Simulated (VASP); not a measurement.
OSZICAR of a VASP run on MoSe$_{2}$ (2H layered):

**OSZICAR**
```
       N       E                     dE             d eps       ncg     rms          rms(c)
DAV:   1     0.290450863659E+03    0.29045E+03   -0.26272E+04  1744   0.130E+03
DAV:   2    -0.109940094852E+03   -0.40039E+03   -0.39118E+03  1872   0.349E+02
DAV:   3    -0.130999214005E+03   -0.21059E+02   -0.20916E+02  1893   0.688E+01
DAV:   4    -0.131457736510E+03   -0.45852E+00   -0.45766E+00  1833   0.980E+00
DAV:   5    -0.131470728936E+03   -0.12992E-01   -0.12988E-01  1984   0.134E+00    0.288E+01
DAV:   6    -0.122909422095E+03    0.85613E+01   -0.20154E+01  1762   0.292E+01    0.736E+00
DAV:   7    -0.118816747188E+03    0.40927E+01   -0.82508E+00  1638   0.134E+01    0.528E+00
DAV:   8    -0.116756034243E+03    0.20607E+01   -0.18804E+00  1882   0.750E+00    0.191E+00
DAV:   9    -0.115843645024E+03    0.91239E+00   -0.21477E-01  1751   0.313E+00    0.110E+00
DAV:  10    -0.114743828724E+03    0.10998E+01   -0.18273E-01  1839   0.328E+00    0.304E-01
DAV:  11    -0.113935823800E+03    0.80800E+00   -0.10006E-01  1656   0.193E+00    0.182E-01
DAV:  12    -0.113843837442E+03    0.91986E-01   -0.40382E-02  1747   0.140E+00    0.155E-01
DAV:  13    -0.113660958394E+03    0.18288E+00   -0.41478E-02  1579   0.134E+00    0.146E-01
DAV:  14    -0.113848402245E+03   -0.18744E+00   -0.18240E-01  1523   0.247E+00    0.169E-01
DAV:  15    -0.113886782335E+03   -0.38380E-01   -0.26340E-02  1691   0.111E+00    0.116E-01
DAV:  16    -0.113870719844E+03    0.16062E-01   -0.12233E-02  1693   0.662E-01    0.125E-01
DAV:  17    -0.113884822665E+03   -0.14103E-01   -0.53386E-03  1684   0.415E-01    0.730E-02
DAV:  18    -0.113889136216E+03   -0.43136E-02   -0.63684E-03  1647   0.550E-01    0.453E-02
DAV:  19    -0.113889791362E+03   -0.65515E-03   -0.40567E-04  1872   0.133E-01    0.475E-02
DAV:  20    -0.113889415169E+03    0.37619E-03   -0.26537E-04  1712   0.921E-02    0.245E-02
DAV:  21    -0.113889496065E+03   -0.80896E-04   -0.88999E-05  1772   0.607E-02    0.248E-02
DAV:  22    -0.113889734161E+03   -0.23810E-03   -0.55118E-05  1642   0.573E-02    0.203E-02
DAV:  23    -0.113889847984E+03   -0.11382E-03   -0.80363E-05  1833   0.453E-02    0.663E-03
DAV:  24    -0.113889865779E+03   -0.17795E-04   -0.48371E-05  1646   0.448E-02    0.799E-03
DAV:  25    -0.113889863339E+03    0.24400E-05   -0.88743E-06  1850   0.220E-02    0.397E-03
DAV:  26    -0.113889868092E+03   -0.47532E-05   -0.16961E-05  1586   0.312E-02    0.217E-03
DAV:  27    -0.113889872824E+03   -0.47325E-05   -0.45814E-06  1454   0.137E-02    0.104E-03
DAV:  28    -0.113889875351E+03   -0.25265E-05   -0.11279E-06  1527   0.739E-03    0.119E-03
DAV:  29    -0.113889875176E+03    0.17455E-06   -0.38340E-08  1115   0.147E-03    0.110E-03
DAV:  30    -0.113889875459E+03   -0.28282E-06   -0.73277E-08   947   0.163E-03    0.377E-04
DAV:  31    -0.113889875290E+03    0.16946E-06   -0.24775E-08   926   0.979E-04    0.233E-04
DAV:  32    -0.113889875361E+03   -0.71881E-07   -0.76058E-09   919   0.466E-04
   1 F= -.11388988E+03 E0= -.11388988E+03  d E =0.000000E+00
       N       E                     dE             ncg
       N       E                     dE             ncg
       N       E                     dE             ncg
```

Problem. Which electronic solver shows in the log?

Solution. It is blocked Davidson (ALGO = Normal, or the opening steps of other solvers). The INCAR had ALGO = Normal.

Problem. Can the final energy be trusted as converged?

Solution. Self-consistency was reached. It stopped with EDIFF = 1E-7, NELM = 100 (r2SCAN meta-GGA, plane waves, VASP's PBE PAW potentials (set 64)).

The compound is MoSe2 in the 2H layered structure. It was relaxed first, which changed the volume by +6 %.
